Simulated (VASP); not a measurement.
# InSe: gap against volume and shear, part 3 of 5

How do the gap and the pressure of InSe answer to a change of volume or shape? All runs use r2SCAN. Left out of this account: 1 further run (self-consistent run: a reference on another mesh). The start is a computed cell from the Materials Project.

VASP 6.6.1; r2SCAN; plane waves and PAW (In_d, Se).

Still holding for the runs below: Spin-orbit coupling is off here; with elements this heavy it splits and shifts levels by tenths of an eV or more.

So far, least gap on mesh and path (eV): step 2 (bands, cell as listed) 0.943; step 3 (cell volume +4.0 %) 0.826.

### Step 4. Bands, volume times 1.08

The cell is expanded evenly, with fractional positions held.

Input file INCAR:

```
SYSTEM = InSe
PREC = Accurate
ENCUT = 400
EDIFF = 1E-06
NELM = 100
ISMEAR = -1
SIGMA = 0.05
LREAL = .FALSE.
ALGO = Normal
METAGGA = R2SCAN
LASPH = .TRUE.
NBANDS = 59
LORBIT = 11
LWAVE = .FALSE.
LCHARG = .FALSE.
KPAR = 8
```

Input file POSCAR:

```
InSe
1.0
    4.1467609256      0.0000000000      0.0000000000
   -2.0733804627      3.5912003050      0.0000000000
    0.0000000000      0.0000000000     17.8813314012
In Se
4 4
Direct
    0.3333333300      0.6666666700      0.3303039600
    0.6666666700      0.3333333300      0.8303039600
    0.6666666700      0.3333333300      0.6696960400
    0.3333333300      0.6666666700      0.1696960400
    0.3333333300      0.6666666700      0.5973247600
    0.6666666700      0.3333333300      0.0973247600
    0.6666666700      0.3333333300      0.4026752400
    0.3333333300      0.6666666700      0.9026752400
```

Input file KPOINTS:

```
Automatic mesh
0
Gamma
7 7 2
0 0 0
```

Input file KPOINTS_OPT:

```
Line mode
12
Line-mode
Reciprocal
  0.00000000   0.00000000   0.00000000 GAMMA
  0.50000000   0.00000000   0.00000000 M

  0.50000000   0.00000000   0.00000000 M
  0.33333333   0.33333333   0.00000000 K

  0.33333333   0.33333333   0.00000000 K
  0.00000000   0.00000000   0.00000000 GAMMA

  0.00000000   0.00000000   0.00000000 GAMMA
  0.00000000   0.00000000   0.50000000 A

  0.00000000   0.00000000   0.50000000 A
  0.50000000   0.00000000   0.50000000 L

  0.50000000   0.00000000   0.50000000 L
  0.33333333   0.33333333   0.50000000 H

  0.33333333   0.33333333   0.50000000 H
  0.00000000   0.00000000   0.50000000 A

  0.50000000   0.00000000   0.50000000 L
  0.50000000   0.00000000   0.00000000 M

  0.33333333   0.33333333   0.00000000 K
  0.33333333   0.33333333   0.50000000 H
```

The projector-augmented-wave data sets are In_d and Se (PBE family, release 64).

Launch:

```
$ mpirun -np 8 vasp_std
```

The log of the run:

```text
[... set-up lines as in an earlier step ...]
 entering main loop
       N       E                     dE             d eps       ncg     rms          rms(c)
DAV:   1     0.569882252235E+03    0.56988E+03   -0.28804E+04  1896   0.118E+03
DAV:   2    -0.612751770202E+02   -0.63116E+03   -0.59764E+03  1896   0.334E+02
DAV:   3    -0.160911632641E+03   -0.99636E+02   -0.96073E+02  2274   0.152E+02
DAV:   4    -0.167386396915E+03   -0.64748E+01   -0.64191E+01  2312   0.395E+01
DAV:   5    -0.167641533838E+03   -0.25514E+00   -0.25503E+00  2680   0.758E+00    0.109E+01
DAV:   6    -0.152628271039E+03    0.15013E+02   -0.59552E+00  2506   0.326E+01    0.629E+00
DAV:   7    -0.152716313069E+03   -0.88042E-01   -0.14886E+00  2264   0.512E+00    0.296E+00
DAV:   8    -0.152748239293E+03   -0.31926E-01   -0.71909E-02  2541   0.193E+00    0.800E-01
DAV:   9    -0.152749064111E+03   -0.82482E-03   -0.20168E-02  2472   0.815E-01    0.496E-01
DAV:  10    -0.152749860130E+03   -0.79602E-03   -0.17425E-03  2736   0.205E-01    0.521E-01
DAV:  11    -0.152750356847E+03   -0.49672E-03   -0.38945E-04  2200   0.774E-02    0.149E-01
DAV:  12    -0.152750150412E+03    0.20643E-03   -0.53576E-04  2215   0.153E-01    0.190E-01
DAV:  13    -0.152750158469E+03   -0.80574E-05   -0.53250E-05  2464   0.334E-02    0.171E-01
DAV:  14    -0.152750158468E+03    0.13561E-08   -0.37658E-06  1981   0.833E-03
   1 F= -.15275016E+03 E0= -.15275015E+03  d E =-.153679E-04
 Start KPOINTS_OPT (optional k-point list driver)
k-point batch [1-16\108]
       N       E                     dE             ncg
DAV:   1     0.271714450167E+04   -0.15289E+05     1896
DAV:   2    -0.742557794019E+04   -0.10143E+05     1896
DAV:   3    -0.909836886828E+04   -0.16728E+04     2231
DAV:   4    -0.920620341957E+04   -0.10783E+03     2240
DAV:   5    -0.921030261114E+04   -0.40992E+01     2768
DAV:   6    -0.921043506496E+04   -0.13245E+00     3016
DAV:   7    -0.921043889722E+04   -0.38323E-02     2984
DAV:   8    -0.921043899540E+04   -0.98181E-04     2936
DAV:   9    -0.921043900100E+04   -0.56023E-05     2080
DAV:  10    -0.921043900136E+04   -0.35993E-06     1440
[...]
k-point batch [97-108\108]
       N       E                     dE             ncg
DAV:   1     0.942992881844E+04   -0.23772E+05     1424
DAV:   2     0.196279005615E+04   -0.74671E+04     1416
DAV:   3     0.779591563996E+03   -0.11832E+04     1658
DAV:   4     0.707585030494E+03   -0.72007E+02     1792
DAV:   5     0.704721698802E+03   -0.28633E+01     2064
DAV:   6     0.704589651952E+03   -0.13205E+00     2440
DAV:   7     0.704588208206E+03   -0.14437E-02     2208
DAV:   8     0.704588142314E+03   -0.65892E-04     2232
DAV:   9     0.704588138929E+03   -0.33854E-05     1480
DAV:  10     0.704588138645E+03   -0.28368E-06     1184
```

Elapsed: 6.4 min, on 8 MPI ranks of Intel Xeon Platinum 8488C (Sapphire Rapids), shared host; peak memory 4.1 GiB; 51 min of CPU time.

From OUTCAR (step 4):

```text
  LATTYP: Found a hexagonal cell.
 ALAT       =     4.1467609256
 C/A-ratio  =     4.3121201637

 Found     16 irreducible k-points:

   ENCUT  =  400.0 eV  29.40 Ry    5.42 a.u.   6.76  6.76 29.16*2*pi/ulx,y,z

   NELECT =      76.0000    total number of electrons

 E-fermi :   2.9136

 k-point     1 :       0.0000    0.0000    0.0000
  band No.  band energies     occupation
    ...
     34       1.4309      2.00000
     35       1.4856      2.00000
     36       1.4995      2.00000
     37       1.4995      2.00000
     38       2.5428      1.99880
     39       3.2658      0.00174
     40       4.2150      0.00000
     41       4.9932      0.00000
     42       5.0288      0.00000
     43       7.1169      0.00000
    ...

 k-point     2 :       0.1429   -0.0000    0.0000
  band No.  band energies     occupation
    ...
     34       1.2106      2.00000
     35       1.2307      2.00000
     36       1.3235      2.00000
     37       1.7547      2.00000
     38       2.4128      1.99991
     39       4.1607      0.00000
     40       4.6604      0.00000
     41       5.6197      0.00000
     42       5.7351      0.00000
     43       6.3916      0.00000
    ...

  Total       -5.4325879     -5.4325879     -5.0114554     -0.0000000     -0.0000000     -0.0000000
  in kB      -32.6865337    -32.6865337    -30.1526838     -0.0000000     -0.0000000     -0.0000000
  external PRESSURE =     -31.8419171 kB  Pullay stress =       0.0000000 kB

  energy-cutoff  :      400.00
  volume of cell :      266.29
      direct lattice vectors                 reciprocal lattice vectors
     4.146760926  0.000000000  0.000000000     0.241152075  0.139229215  0.000000000
    -2.073380463  3.591200305  0.000000000     0.000000000  0.278458430  0.000000000
     0.000000000  0.000000000 17.881331401     0.000000000  0.000000000  0.055924247

 POSITION                                       TOTAL-FORCE (eV/Angst)
 -----------------------------------------------------------------------------------
     -0.00000      2.39413      5.90627        -0.000000      0.000000      0.231187
      2.07338      1.19707     14.84694         0.000000     -0.000000      0.231187
      2.07338      1.19707     11.97506         0.000000      0.000000     -0.231187
     -0.00000      2.39413      3.03439        -0.000000      0.000000     -0.231187
     -0.00000      2.39413     10.68096         0.000000     -0.000000      0.527159
      2.07338      1.19707      1.74030        -0.000000      0.000000      0.527159
      2.07338      1.19707      7.20037        -0.000000      0.000000     -0.527159
     -0.00000      2.39413     16.14104         0.000000     -0.000000     -0.527159
 -----------------------------------------------------------------------------------
    total drift:                                0.000009     -0.000005      0.000007

  FREE ENERGIE OF THE ION-ELECTRON SYSTEM (eV)
  ---------------------------------------------------
  free  energy   TOTEN  =      -152.7501584681 eV

  energy  without entropy=     -152.7501431001  energy(sigma->0) =     -152.75015078

 total charge
# of ion       s       p       d       tot
------------------------------------------
    1        0.849   0.621   9.875  11.345
    2        0.849   0.621   9.875  11.345
    3        0.849   0.621   9.875  11.345
    4        0.849   0.621   9.875  11.345
    5        1.468   2.348   0.018   3.834
    6        1.468   2.348   0.018   3.834
    7        1.468   2.348   0.018   3.834
    8        1.468   2.348   0.018   3.834
--------------------------------------------------
tot          9.268  11.879  39.573  60.719

[... 4 parts as in an earlier step ...]

[... 7 further parts left out ...]
```

This step gave:

| Property | Result |
| --- | --- |
| free energy (TOTEN) | -152.7502 eV |
| Fermi energy | 2.914 eV |
| pressure | -3.184 GPa |
| least gap on mesh and path | 0.7230 eV |
| least direct gap on mesh and path | 0.7230 eV |

The electronic bands at the labelled points (eV, zero at the valence-band top; v1 is the highest filled band, c1 the lowest empty one):

| point | v4 | v3 | v2 | v1 | c1 | c2 | c3 | c4 |
| --- | --- | --- | --- | --- | --- | --- | --- | --- |
| Γ | -1.06 | -1.04 | -1.04 | 0.00 | 0.72 | 1.67 | 2.45 | 2.49 |
| 0.45 of the way | -1.55 | -1.43 | -0.74 | -0.38 | 2.09 | 2.23 | 2.61 | 2.94 |
| M | -1.87 | -1.87 | -1.62 | -1.23 | 1.56 | 1.77 | 2.07 | 2.21 |
| 0.55 of the way | -2.02 | -1.73 | -1.64 | -1.27 | 2.15 | 2.33 | 2.35 | 2.54 |
| K | -1.82 | -1.82 | -1.53 | -1.53 | 2.13 | 2.45 | 2.56 | 2.56 |
| 0.55 of the way | -1.76 | -1.72 | -0.72 | -0.50 | 2.36 | 2.38 | 2.95 | 3.15 |
| Γ | -1.06 | -1.04 | -1.04 | 0.00 | 0.72 | 1.67 | 2.45 | 2.49 |
| 0.45 of the way | -1.05 | -1.05 | -0.95 | -0.20 | 0.91 | 1.58 | 2.46 | 2.48 |
| A | -1.07 | -1.07 | -0.62 | -0.62 | 1.29 | 1.29 | 2.48 | 2.48 |
| 0.45 of the way | -1.47 | -1.47 | -0.53 | -0.53 | 2.13 | 2.13 | 2.78 | 2.78 |
| L | -1.92 | -1.92 | -1.43 | -1.43 | 1.81 | 1.81 | 1.98 | 1.98 |
| 0.45 of the way | -1.86 | -1.86 | -1.42 | -1.42 | 2.19 | 2.19 | 2.35 | 2.35 |
| H | -1.95 | -1.95 | -1.45 | -1.45 | 2.27 | 2.27 | 2.52 | 2.52 |
| 0.45 of the way | -2.02 | -2.02 | -0.74 | -0.74 | 2.45 | 2.45 | 2.89 | 2.89 |
| A | -1.07 | -1.07 | -0.62 | -0.62 | 1.29 | 1.29 | 2.48 | 2.48 |
| jump to L | -1.92 | -1.92 | -1.43 | -1.43 | 1.81 | 1.81 | 1.98 | 1.98 |
| 0.45 of the way | -1.91 | -1.88 | -1.55 | -1.30 | 1.65 | 1.84 | 1.98 | 2.13 |
| M | -1.87 | -1.87 | -1.62 | -1.23 | 1.56 | 1.77 | 2.07 | 2.21 |
| jump to K | -1.82 | -1.82 | -1.53 | -1.53 | 2.13 | 2.45 | 2.56 | 2.56 |
| 0.45 of the way | -1.88 | -1.88 | -1.49 | -1.49 | 2.16 | 2.40 | 2.54 | 2.54 |
| H | -1.95 | -1.95 | -1.45 | -1.45 | 2.27 | 2.27 | 2.52 | 2.52 |

Of the projections kept (In, Se), the largest for each band there; the rest of the weight can lie on other orbitals:

| point | v4 | v3 | v2 | v1 | c1 | c2 | c3 | c4 |
| --- | --- | --- | --- | --- | --- | --- | --- | --- |
| Γ | Se 0.74 | Se 0.88 | Se 0.88 | Se 0.77 | In 0.51 | Se 0.60 | In 0.74 | In 0.71 |
| M | Se 0.80 | Se 0.82 | Se 0.53 | Se 0.54 | In 0.65 | In 0.52 | In 0.58 | Se 0.51 |
| K | Se 0.86 | Se 0.86 | In 0.58 | In 0.58 | In 0.57 | In 0.50 | In 0.60 | In 0.60 |
| Γ | Se 0.74 | Se 0.88 | Se 0.88 | Se 0.77 | In 0.51 | Se 0.60 | In 0.74 | In 0.71 |
| A | Se 0.87 | Se 0.87 | Se 0.72 | Se 0.72 | Se 0.57 | Se 0.57 | In 0.72 | In 0.72 |
| L | Se 0.80 | Se 0.80 | Se 0.53 | Se 0.53 | In 0.62 | In 0.62 | In 0.50 | In 0.50 |

Force by atom:

| atom | x (eV/Å) | y (eV/Å) | z (eV/Å) | size |
| --- | --- | --- | --- | --- |
| In1 | 0.000 | 0.000 | 0.231 | 0.231 |
| In2 | 0.000 | 0.000 | 0.231 | 0.231 |
| In3 | 0.000 | 0.000 | -0.231 | 0.231 |
| In4 | 0.000 | 0.000 | -0.231 | 0.231 |
| Se5 | 0.000 | 0.000 | 0.527 | 0.527 |
| Se6 | 0.000 | 0.000 | 0.527 | 0.527 |
| Se7 | 0.000 | 0.000 | -0.527 | 0.527 |
| Se8 | 0.000 | 0.000 | -0.527 | 0.527 |

The gap is 0.72 eV, direct at Γ. That is -0.22 eV from the cell as listed. The pressure is -3.18 GPa.

### Step 5. Bands, sheared, principal strains -1.5, -0.2, +1.7 %

The cell is sheared at fixed volume, which lowers its symmetry.

INCAR is that of step 4.

POSCAR: that of step 4 with these lines changed.

```diff
@@ -2,5 +2,5 @@
 1.0
-    4.1467609256      0.0000000000      0.0000000000
-   -2.0733804627      3.5912003050      0.0000000000
-    0.0000000000      0.0000000000     17.8813314012
+    4.0171080000     -0.0231790000      0.0258720000
+   -2.0286280000      3.4815890000     -0.0038140000
+    0.1115610000      0.0454200000     17.6895580000
 In Se
```

KPOINTS is that of step 4.

Input file KPOINTS_OPT:

```
Line mode
12
Line-mode
Reciprocal
  0.00000000   0.00000000  -0.50000000 X
  0.00000000   0.00000000   0.00000000 GAMMA

  0.00000000   0.00000000   0.00000000 GAMMA
  0.00000000  -0.50000000   0.00000000 Y

  0.00000000  -0.50000000  -0.50000000 L
  0.00000000   0.00000000   0.00000000 GAMMA

  0.00000000   0.00000000   0.00000000 GAMMA
 -0.50000000   0.50000000   0.00000000 Z

 -0.50000000   0.50000000  -0.50000000 N
  0.00000000   0.00000000   0.00000000 GAMMA

  0.00000000   0.00000000   0.00000000 GAMMA
 -0.50000000   0.00000000   0.00000000 M

 -0.50000000   0.00000000  -0.50000000 R
  0.00000000   0.00000000   0.00000000 GAMMA
```

Launch:

```
$ mpirun -np 8 vasp_std
```

The log of the run:

```text
[... set-up lines as in an earlier step ...]
 entering main loop
       N       E                     dE             d eps       ncg     rms          rms(c)
DAV:   1     0.588404764539E+03    0.58840E+03   -0.28831E+04  5951   0.121E+03
DAV:   2    -0.567861437835E+02   -0.64519E+03   -0.61084E+03  5932   0.347E+02
DAV:   3    -0.160639427278E+03   -0.10385E+03   -0.10017E+03  6934   0.155E+02
DAV:   4    -0.167360678076E+03   -0.67213E+01   -0.66593E+01  7336   0.404E+01
DAV:   5    -0.167621709258E+03   -0.26103E+00   -0.26090E+00  8304   0.770E+00    0.125E+01
DAV:   6    -0.152831691790E+03    0.14790E+02   -0.58570E+00  7877   0.325E+01    0.691E+00
DAV:   7    -0.152901264415E+03   -0.69573E-01   -0.15111E+00  7096   0.516E+00    0.313E+00
DAV:   8    -0.152929867060E+03   -0.28603E-01   -0.76508E-02  7968   0.193E+00    0.813E-01
DAV:   9    -0.152927415553E+03    0.24515E-02   -0.21548E-02  7464   0.854E-01    0.373E-01
DAV:  10    -0.152928221990E+03   -0.80644E-03   -0.26846E-03  7864   0.274E-01    0.340E-01
DAV:  11    -0.152928536179E+03   -0.31419E-03   -0.37994E-04  8240   0.858E-02    0.218E-01
DAV:  12    -0.152928480196E+03    0.55982E-04   -0.29988E-04  6247   0.115E-01    0.174E-01
DAV:  13    -0.152928484018E+03   -0.38214E-05   -0.49554E-05  8208   0.317E-02    0.573E-02
DAV:  14    -0.152928484393E+03   -0.37487E-06   -0.28072E-06  6423   0.850E-03
   1 F= -.15292848E+03 E0= -.15292848E+03  d E =-.603835E-06
 Start KPOINTS_OPT (optional k-point list driver)
k-point batch [1-50\84]
       N       E                     dE             ncg
DAV:   1     0.119348457508E+05   -0.25369E+05     5948
DAV:   2    -0.204463056202E+05   -0.32381E+05     5908
DAV:   3    -0.260221971120E+05   -0.55759E+04     7023
DAV:   4    -0.263801686312E+05   -0.35797E+03     7088
DAV:   5    -0.263929916524E+05   -0.12823E+02     8552
DAV:   6    -0.263934490687E+05   -0.45742E+00     9576
DAV:   7    -0.263934619757E+05   -0.12907E-01     9400
DAV:   8    -0.263934623381E+05   -0.36240E-03     9304
DAV:   9    -0.263934623566E+05   -0.18459E-04     6733
DAV:  10    -0.263934623577E+05   -0.11589E-05     4456
DAV:  11    -0.263934623582E+05   -0.46601E-06     4133
k-point batch [51-84\84]
       N       E                     dE             ncg
DAV:   1     0.231269474319E+05   -0.20960E+05     4055
DAV:   2     0.100269714919E+04   -0.22124E+05     4036
DAV:   3    -0.273446927517E+04   -0.37372E+04     4742
DAV:   4    -0.297340223908E+04   -0.23893E+03     4832
DAV:   5    -0.298215870949E+04   -0.87565E+01     5736
DAV:   6    -0.298247164275E+04   -0.31293E+00     6688
DAV:   7    -0.298247888485E+04   -0.72421E-02     6288
DAV:   8    -0.298247910243E+04   -0.21758E-03     6424
DAV:   9    -0.298247911310E+04   -0.10666E-04     4328
DAV:  10    -0.298247911384E+04   -0.73803E-06     3000
```

Elapsed: 7.6 min, on 8 MPI ranks; peak memory 6.5 GiB; 60 min of CPU time.

OUTCAR, selected parts (step 5):

```text
   k-points           NKPTS =     50   k-points in BZ     NKDIM =     50   number of bands    NBANDS=     59

   ENCUT  =  400.0 eV  29.40 Ry    5.42 a.u.   6.55  6.57 28.85*2*pi/ulx,y,z

   NELECT =      76.0000    total number of electrons

 E-fermi :   3.7150

 k-point     1 :       0.0000    0.0000    0.0000
  band No.  band energies     occupation
    ...
     34       2.1119      2.00000
     35       2.1197      2.00000
     36       2.1653      2.00000
     37       2.2088      2.00000
     38       3.1579      1.99997
     39       4.2469      0.00005
     40       5.2044      0.00000
     41       5.9416      0.00000
     42       5.9662      0.00000
     43       8.0062      0.00000
    ...

  Total        0.8136662      1.0727288     -1.4033414      0.6037202     -0.2901704     -0.6933575
  in kB        5.2872776      6.9706898     -9.1190411      3.9230292     -1.8855536     -4.5055006
  external PRESSURE =       1.0463088 kB  Pullay stress =       0.0000000 kB

 POSITION                                       TOTAL-FORCE (eV/Angst)
 -----------------------------------------------------------------------------------
      0.02347      2.32834      5.84901         0.122160      0.021577     -0.192992
      2.09449      1.18279     14.70369         0.016894      0.039826     -0.187476
      2.07657      1.17549     11.86260        -0.122160     -0.021577      0.192992
      0.00555      2.32104      3.00793        -0.016894     -0.039826      0.187476
      0.05326      2.34046     10.57249         0.151738      0.032730      0.009323
      2.01272      1.14950      1.73761         0.042715      0.051144      0.014997
      2.04679      1.16337      7.13912        -0.151738     -0.032730     -0.009323
      0.08732      2.35433     15.97401        -0.042715     -0.051144     -0.014997
 -----------------------------------------------------------------------------------
    total drift:                                0.000000     -0.000000      0.000000

  FREE ENERGIE OF THE ION-ELECTRON SYSTEM (eV)
  ---------------------------------------------------
  free  energy   TOTEN  =      -152.9284843926 eV

  energy  without entropy=     -152.9284837888  energy(sigma->0) =     -152.92848409

[... 1 part as in an earlier step ...]

[... 14 further parts left out ...]
```

The path and its labels are those of the sheared lattice, so a letter need not mean the same point as in the unstrained cell.

This step gave:

* irreducible k-points: 50
* symmetry operations: 2
* free energy (TOTEN): -152.9285 eV
* Fermi energy: 3.715 eV
* pressure: 0.1046 GPa
* least gap on mesh and path: 1.089 eV
* least direct gap on mesh and path: 1.089 eV

The electronic bands at the labelled points (eV, zero at the valence-band top; v1 is the highest filled band, c1 the lowest empty one):

| point | v4 | v3 | v2 | v1 | c1 | c2 | c3 | c4 |
| --- | --- | --- | --- | --- | --- | --- | --- | --- |
| X | -0.99 | -0.96 | -0.64 | -0.64 | 1.65 | 1.65 | 2.80 | 2.80 |
| 0.55 of the way | -1.02 | -0.99 | -0.95 | -0.19 | 1.26 | 1.95 | 2.79 | 2.81 |
| Γ | -1.04 | -0.99 | -0.95 | 0.00 | 1.09 | 2.05 | 2.78 | 2.81 |
| 0.45 of the way | -1.56 | -1.44 | -0.79 | -0.35 | 2.49 | 2.63 | 2.76 | 3.11 |
| Y | -2.03 | -1.94 | -1.69 | -1.29 | 1.79 | 1.81 | 2.29 | 2.37 |
| jump to L | -2.00 | -1.99 | -1.50 | -1.49 | 1.97 | 2.00 | 2.09 | 2.12 |
| 0.45 of the way | -1.65 | -1.59 | -0.74 | -0.57 | 2.39 | 2.52 | 2.59 | 2.78 |
| Γ | -1.04 | -0.99 | -0.95 | 0.00 | 1.09 | 2.05 | 2.78 | 2.81 |
| 0.45 of the way | -1.52 | -1.39 | -0.80 | -0.36 | 2.51 | 2.65 | 2.79 | 3.15 |
| Z | -2.03 | -1.88 | -1.71 | -1.30 | 1.82 | 1.84 | 2.34 | 2.42 |
| jump to N | -1.94 | -1.93 | -1.52 | -1.50 | 2.00 | 2.04 | 2.13 | 2.18 |
| 0.45 of the way | -1.60 | -1.53 | -0.75 | -0.59 | 2.41 | 2.56 | 2.62 | 2.82 |
| Γ | -1.04 | -0.99 | -0.95 | 0.00 | 1.09 | 2.05 | 2.78 | 2.81 |
| 0.45 of the way | -1.58 | -1.45 | -0.79 | -0.34 | 2.48 | 2.62 | 2.75 | 3.09 |
| M | -2.02 | -1.97 | -1.69 | -1.28 | 1.77 | 1.79 | 2.27 | 2.35 |
| jump to R | -2.03 | -2.02 | -1.51 | -1.47 | 1.94 | 2.00 | 2.06 | 2.12 |
| 0.45 of the way | -1.68 | -1.61 | -0.75 | -0.56 | 2.37 | 2.51 | 2.58 | 2.76 |
| Γ | -1.04 | -0.99 | -0.95 | 0.00 | 1.09 | 2.05 | 2.78 | 2.81 |

Of the projections kept (In, Se), the largest for each band there; the rest of the weight can lie on other orbitals:

| point | v4 | v3 | v2 | v1 | c1 | c2 | c3 | c4 |
| --- | --- | --- | --- | --- | --- | --- | --- | --- |
| X | Se 0.86 | Se 0.86 | Se 0.71 | Se 0.71 | Se 0.56 | Se 0.56 | In 0.68 | In 0.68 |
| Γ | Se 0.85 | Se 0.86 | Se 0.86 | Se 0.75 | In 0.51 | Se 0.59 | In 0.70 | In 0.67 |
| Y | Se 0.81 | Se 0.79 | In 0.52 | In 0.50 | In 0.67 | In 0.51 | Se 0.52 | In 0.60 |
| L | Se 0.78 | Se 0.78 | In 0.51 | In 0.51 | In 0.58 | In 0.57 | In 0.59 | In 0.58 |
| Γ | Se 0.85 | Se 0.86 | Se 0.86 | Se 0.75 | In 0.51 | Se 0.59 | In 0.70 | In 0.67 |
| Z | Se 0.81 | Se 0.79 | In 0.51 | In 0.50 | In 0.67 | In 0.50 | Se 0.53 | In 0.60 |

Force by atom:

| atom | x (eV/Å) | y (eV/Å) | z (eV/Å) | size |
| --- | --- | --- | --- | --- |
| In1 | 0.122 | 0.022 | -0.193 | 0.229 |
| In2 | 0.017 | 0.040 | -0.187 | 0.192 |
| In3 | -0.122 | -0.022 | 0.193 | 0.229 |
| In4 | -0.017 | -0.040 | 0.187 | 0.192 |
| Se5 | 0.152 | 0.033 | 0.009 | 0.156 |
| Se6 | 0.043 | 0.051 | 0.015 | 0.068 |
| Se7 | -0.152 | -0.033 | -0.009 | 0.156 |
| Se8 | -0.043 | -0.051 | -0.015 | 0.068 |

The gap is 1.09 eV, direct at Γ. That is +0.15 eV from the cell as listed. The pressure is 0.10 GPa, and the symmetry operations fall from 24 to 2.

[end of part 3 of 5]

[Lines on the potential files, build, host, timing and source positions are cut from VASP's logs without a mark.]

[Logs are printed without paths, hosts, clocks, repeated set-up lines and the standing remarks that a program may print on its own settings, such as how far it seeks lower states.]

[Hosts, paths, dates, database ids (printed as entryN), source tags and the programs' standing remarks are cut or masked in the printed files.]

[A measured line is paired with the nearest computed mode of its activity, which favours agreement.]

[In band tables of VASP the shares of atoms and orbitals are scaled to a sum of 1 inside the atoms' spheres.]
